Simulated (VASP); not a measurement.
Given:

```
CELL_PARAMETERS angstrom
      1.82500    -3.16099     0.00000
      1.82500     3.16099     0.00000
      0.00000     0.00000     5.90000
ATOMIC_POSITIONS crystal
  Sn 0.00000 0.00000 0.00000
  S  0.33333 0.66667 0.25000
  S  0.66667 0.33333 0.75000
```

All values below come from PBE GGA, VASP's PBE PAW potentials (set 64) (plane waves; VASP 6.6.1). Numerical set-up: 400 eV cut-off, 8×8×4 Γ-centred mesh, Gaussian smearing of 0.050 eV, potentials Sn_d S.

### Question
Give the stress tensor in GPa (positive for a compressed cell).

### Answer

```
3.32  0.00  0.00
0.00  3.32  0.00
0.00  0.00  2.89
```
The pressure is its mean diagonal, 3.18 GPa.

The compound is SnS2 in the 1T layered structure. The cell was not relaxed at this level.
